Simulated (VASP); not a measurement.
Level of theory: PBE GGA, VASP's PBE PAW potentials (set 64) (plane waves; VASP 6.6.1).

VASP input:

File POSCAR:
```
Cl
1
    2.2400000000    -3.1200000000     0.0000000000
    2.2400000000     3.1200000000     0.0000000000
    0.0000000000     0.0000000000     8.2600000000
Cl
4
Direct
  0.8885860000   0.8661970000   0.8915310000
  0.6156650000   0.6219550000   0.4021350000
  0.3850110000   0.3693160000   0.5998330000
  0.1107380000   0.1425320000   0.1065000000
```

KPOINTS:
```
Automatic mesh
0
Gamma
8 8 8
0 0 0
```

**INCAR**
```
ENCUT = 150   # plane-wave cut-off (eV)
ISMEAR = -1   # Fermi-Dirac
ALGO = Normal
GGA = PE   # PBE
LASPH = .True.
EDIFF = 1E-6   # SCF stop (eV)
SIGMA = 0.5   # width (eV)
NELM = 100
LREAL = .False.   # projection in real space or not
IBRION = 2
SYSTEM = Cl
LWAVE = .False.
NSW = 50   # most ionic steps
PREC = Accurate
EDIFFG = -0.01   # ionic stop
ISIF = 3
LCHARG = .False.
```

POTCAR, in this order: Cl (PBE.64 set). Program: vasp_std.

The resulting files:

**OUTCAR**
```
 ion  position               nearest neighbor table
   1  0.889  0.866  0.892-   4 2.10
   2  0.616  0.622  0.402-   3 1.96
   3  0.385  0.369  0.600-   2 1.96
   4  0.111  0.143  0.106-   1 2.10
  LATTYP: Found a base centered orthorhombic cell.
 ALAT       =     4.4800000000
 B/A-ratio  =     1.3928571429
 C/A-ratio  =     1.8437500000
 Subroutine PRICEL returns:
 Original cell was already a primitive cell.
 Subroutine GETGRP returns: Found  1 space group operations
The static configuration has the point symmetry C_1 .
The dynamic configuration has the point symmetry C_1 .
 Subroutine INISYM returns: Found  1 space group operations
 Subroutine IBZKPT returns following result:
 Found    260 irreducible k-points:

 Following reciprocal coordinates:
            Coordinates               Weight
  0.000000  0.000000  0.000000      1.000000
  0.125000 -0.000000  0.000000      2.000000
 -0.000000  0.125000  0.000000      2.000000
  0.250000 -0.000000  0.000000      2.000000
 -0.000000  0.250000  0.000000      2.000000
...
```

OSZICAR:
```
...
DAV:   4    -0.141789787618E+02    0.45693E-04   -0.25450E-04 10628   0.107E-01    0.290E-02
DAV:   5    -0.141789823439E+02   -0.35821E-05   -0.21514E-05 11676   0.309E-02    0.187E-02
DAV:   6    -0.141789832319E+02   -0.88795E-06   -0.11258E-06  5886   0.737E-03
  18 F= -.14178983E+02 E0= -.13708889E+02  d E =-.271533E-02
       N       E                     dE             d eps       ncg     rms          rms(c)
DAV:   1    -0.141803800119E+02   -0.13977E-02   -0.25187E-01  9380   0.317E+00    0.650E-01
DAV:   2    -0.141804728734E+02   -0.92861E-04   -0.13668E-02 12418   0.780E-01    0.198E-01
DAV:   3    -0.141802015116E+02    0.27136E-03   -0.72818E-04 11098   0.191E-01    0.105E-01
DAV:   4    -0.141801468800E+02    0.54632E-04   -0.29563E-04 10628   0.115E-01    0.310E-02
DAV:   5    -0.141801509209E+02   -0.40408E-05   -0.25086E-05 11836   0.334E-02    0.200E-02
DAV:   6    -0.141801520639E+02   -0.11430E-05   -0.13106E-06  5900   0.804E-03    0.109E-02
DAV:   7    -0.141801524313E+02   -0.36739E-06   -0.15634E-06  5698   0.916E-03
  19 F= -.14180152E+02 E0= -.13710190E+02  d E =-.388453E-02
       N       E                     dE             d eps       ncg     rms          rms(c)
DAV:   1    -0.141821491912E+02   -0.19971E-02   -0.16023E-01  9428   0.255E+00    0.455E-01
DAV:   2    -0.141817974031E+02    0.35179E-03   -0.62626E-03 12370   0.542E-01    0.141E-01
DAV:   3    -0.141815367960E+02    0.26061E-03   -0.31495E-04 10362   0.121E-01    0.805E-02
DAV:   4    -0.141814821689E+02    0.54627E-04   -0.19107E-04 11854   0.902E-02    0.294E-02
DAV:   5    -0.141814836446E+02   -0.14757E-05   -0.11068E-05 10546   0.236E-02    0.166E-02
DAV:   6    -0.141814837196E+02   -0.75026E-07   -0.10044E-06  5880   0.760E-03
  20 F= -.14181484E+02 E0= -.13710365E+02  d E =-.133129E-02
       N       E                     dE             d eps       ncg     rms          rms(c)
DAV:   1    -0.141819897018E+02   -0.50606E-03   -0.63039E-02  9460   0.160E+00    0.289E-01
DAV:   2    -0.141818567421E+02    0.13296E-03   -0.24777E-03 12384   0.341E-01    0.880E-02
DAV:   3    -0.141817551853E+02    0.10156E-03   -0.12176E-04 10344   0.755E-02    0.508E-02
DAV:   4    -0.141817331359E+02    0.22049E-04   -0.76516E-05 11868   0.571E-02    0.183E-02
DAV:   5    -0.141817334772E+02   -0.34130E-06   -0.44815E-06  9598   0.151E-02
  21 F= -.14181733E+02 E0= -.13709755E+02  d E =-.158105E-02
       N       E                     dE             d eps       ncg     rms          rms(c)
DAV:   1    -0.141819998026E+02   -0.26667E-03   -0.28202E-02  9388   0.102E+00    0.112E-01
DAV:   2    -0.141819724819E+02    0.27321E-04   -0.13081E-03 11596   0.233E-01    0.541E-02
DAV:   3    -0.141819467354E+02    0.25746E-04   -0.34969E-05 11072   0.386E-02    0.419E-02
DAV:   4    -0.141819404992E+02    0.62362E-05   -0.25830E-05 10288   0.305E-02    0.220E-02
DAV:   5    -0.141819421895E+02   -0.16902E-05   -0.10402E-06  5914   0.757E-03    0.751E-03
DAV:   6    -0.141819429919E+02   -0.80242E-06   -0.30174E-07  5482   0.416E-03
  22 F= -.14181943E+02 E0= -.13711670E+02  d E =-.209515E-03
       N       E                     dE             d eps       ncg     rms          rms(c)
DAV:   1    -0.141820654531E+02   -0.12326E-03   -0.27132E-02  9392   0.997E-01    0.112E-01
DAV:   2    -0.141820390037E+02    0.26449E-04   -0.12565E-03 11646   0.228E-01    0.537E-02
DAV:   3    -0.141820139482E+02    0.25056E-04   -0.33996E-05 11042   0.381E-02    0.417E-02
DAV:   4    -0.141820080675E+02    0.58807E-05   -0.25090E-05 10298   0.301E-02    0.216E-02
DAV:   5    -0.141820097440E+02   -0.16765E-05   -0.96215E-07  5910   0.731E-03    0.731E-03
DAV:   6    -0.141820105214E+02   -0.77741E-06   -0.26047E-07  5484   0.389E-03
  23 F= -.14182011E+02 E0= -.13713399E+02  d E =-.277044E-03
       N       E                     dE             d eps       ncg     rms          rms(c)
DAV:   1    -0.141821149922E+02   -0.10525E-03   -0.10324E-02  9398   0.604E-01    0.618E-02
DAV:   2    -0.141821362486E+02   -0.21256E-04   -0.45124E-04 11524   0.134E-01    0.277E-02
DAV:   3    -0.141821323510E+02    0.38976E-05   -0.63433E-06 11058   0.179E-02    0.207E-02
DAV:   4    -0.141821303008E+02    0.20502E-05   -0.60279E-06 10278   0.153E-02    0.786E-03
DAV:   5    -0.141821299616E+02    0.33930E-06   -0.30491E-07  5536   0.418E-03
  24 F= -.14182130E+02 E0= -.13712609E+02  d E =-.119440E-03
       N       E                     dE             d eps       ncg     rms          rms(c)
DAV:   1    -0.141821610009E+02   -0.30700E-04   -0.92900E-02  9378   0.181E+00    0.185E-01
DAV:   2    -0.141823505883E+02   -0.18959E-03   -0.40561E-03 11494   0.403E-01    0.834E-02
DAV:   3    -0.141823155883E+02    0.35000E-04   -0.57170E-05 11084   0.535E-02    0.624E-02
DAV:   4    -0.141822992296E+02    0.16359E-04   -0.54545E-05 10332   0.460E-02    0.236E-02
DAV:   5    -0.141822984524E+02    0.77723E-06   -0.28477E-06  7954   0.125E-02
  25 F= -.14182298E+02 E0= -.13709992E+02  d E =-.287931E-03
       N       E                     dE             d eps       ncg     rms          rms(c)
DAV:   1    -0.141823758981E+02   -0.76668E-04   -0.64504E-03  9448   0.487E-01    0.746E-02
DAV:   2    -0.141823885638E+02   -0.12666E-04   -0.30935E-04 11994   0.113E-01    0.233E-02
DAV:   3    -0.141823847676E+02    0.37963E-05   -0.52972E-06 10542   0.162E-02    0.154E-02
DAV:   4    -0.141823831714E+02    0.15962E-05   -0.52619E-06 10032   0.149E-02    0.447E-03
DAV:   5    -0.141823830629E+02    0.10841E-06   -0.27385E-07  5532   0.383E-03
  26 F= -.14182383E+02 E0= -.13710726E+02  d E =-.846106E-04
       N       E                     dE             d eps       ncg     rms          rms(c)
DAV:   1    -0.141824266354E+02   -0.43464E-04   -0.49595E-02  9416   0.135E+00    0.211E-01
DAV:   2    -0.141825229752E+02   -0.96340E-04   -0.23643E-03 12014   0.313E-01    0.657E-02
DAV:   3    -0.141824940118E+02    0.28963E-04   -0.41366E-05 10882   0.451E-02    0.428E-02
DAV:   4    -0.141824835458E+02    0.10466E-04   -0.40070E-05 10394   0.410E-02    0.126E-02
DAV:   5    -0.141824834616E+02    0.84232E-07   -0.19291E-06  6194   0.102E-02
  27 F= -.14182483E+02 E0= -.13712612E+02  d E =-.185009E-03
       N       E                     dE             d eps       ncg     rms          rms(c)
DAV:   1    -0.141825239058E+02   -0.40360E-04   -0.58501E-03  9380   0.471E-01    0.726E-02
DAV:   2    -0.141825266559E+02   -0.27501E-05   -0.28130E-04 12316   0.110E-01    0.242E-02
DAV:   3    -0.141825218226E+02    0.48334E-05   -0.70755E-06 10414   0.184E-02    0.164E-02
DAV:   4    -0.141825208775E+02    0.94511E-06   -0.53622E-06 10158   0.149E-02
  28 F= -.14182521E+02 E0= -.13713028E+02  d E =-.374159E-04
       N       E                     dE             d eps       ncg     rms          rms(c)
DAV:   1    -0.141825332867E+02   -0.11464E-04   -0.47283E-03  9386   0.423E-01    0.671E-02
DAV:   2    -0.141825353411E+02   -0.20544E-05   -0.22552E-04 12316   0.983E-02    0.228E-02
DAV:   3    -0.141825315183E+02    0.38228E-05   -0.59588E-06 10390   0.170E-02    0.154E-02
DAV:   4    -0.141825309509E+02    0.56747E-06   -0.43852E-06  8722   0.137E-02
  29 F= -.14182531E+02 E0= -.13713374E+02  d E =-.474893E-04
       N       E                     dE             d eps       ncg     rms          rms(c)
DAV:   1    -0.141825427059E+02   -0.11188E-04   -0.19183E-03  9372   0.272E-01    0.491E-02
DAV:   2    -0.141825426976E+02    0.83305E-08   -0.93140E-05 12182   0.636E-02    0.147E-02
DAV:   3    -0.141825406636E+02    0.20340E-05   -0.32273E-06  6880   0.126E-02    0.104E-02
DAV:   4    -0.141825400662E+02    0.59741E-06   -0.21934E-06  5586   0.954E-03
  30 F= -.14182540E+02 E0= -.13712144E+02  d E =-.911533E-05
```

OUTCAR:
```
------------------------ aborting loop because EDIFF is reached ----------------------------------------
  FORCE on cell =-STRESS in cart. coord.  units (eV):
  Direction    XX          YY          ZZ          XY          YZ          ZX
  --------------------------------------------------------------------------------------
  Total       -0.0059205     -0.0062845     -0.0209307      0.0005997     -0.0018363     -0.0075687
  in kB       -0.1321162     -0.1402403     -0.4670732      0.0133823     -0.0409771     -0.1688979
  external PRESSURE =      -0.2464765 kB  Pullay stress =       0.0000000 kB
  volume of cell :       71.80
      direct lattice vectors                 reciprocal lattice vectors
     1.894716149 -2.610417918 -0.001256919     0.263912668 -0.191524953 -0.000188254
     1.894467922  2.610491413 -0.000860847     0.263905241  0.191550076 -0.000182748
     0.005101988 -0.000104236  7.258507001     0.000076999 -0.000010448  0.137769324
 POSITION                                       TOTAL-FORCE (eV/Angst)
 -----------------------------------------------------------------------------------
      3.18977      0.00257      6.41985         0.002219     -0.003107      0.004809
      2.50073     -0.00258      2.79231        -0.002113      0.003047     -0.004994
      1.29257     -0.00251      4.46509         0.003643      0.002970     -0.001299
      0.60551      0.00245      0.83552        -0.003749     -0.002910      0.001484
 -----------------------------------------------------------------------------------
    total drift:                                0.000213      0.000008     -0.000065
  FREE ENERGIE OF THE ION-ELECTRON SYSTEM (eV)
  ---------------------------------------------------
  free  energy   TOTEN  =       -14.1825400662 eV

  energy  without entropy=      -13.2417479334  energy(sigma->0) =      -13.71214400

 reached required accuracy - stopping structural energy minimisation
```
(Selected blocks of OUTCAR.)

File CONTCAR:
```
Cl
   1.00000000000000
     1.8947161490761253   -2.6104179176695093   -0.0012569189277279
     1.8944679216395359    2.6104914129531491   -0.0008608473194741
     0.0051019882523444   -0.0001042361793179    7.2585070013555164
  Cl
     4
Direct
     0.8401179794121634    0.8411159035242977    0.8847042745946114
     0.6599424458627422    0.6589515336910067    0.3848869657309382
     0.3407652829713518    0.3398203388918667    0.6152516811460055
     0.1591742917537360    0.1601122238928286    0.1151560785284405
```

At this cut-off the stress carries a Pulay error, which pulls relaxed volumes low. The shrinkage here, from 115.45 to 71.80 Å³, is largely such an artefact and says nothing of solid chlorine's true density.  Energy and stress use the plane-wave basis of the starting cell.

The structure is a typed Cl crystal. In the starting cell atoms are displaced from their ideal sites. This run relaxes it. The run is one of a series of settings (EDIFFG = -0.01, ENCUT = 150, IBRION = 2, ISIF = 3, ISMEAR = -1, NSW = 50, SIGMA = 0.5, KPOINTS 8×8×8 Γ-centred mesh against the base run), some of them coarse on purpose. VASP warned during the run that the highest band was occupied at some k-points. In the levels listed for the relaxed cell, the highest band is empty.
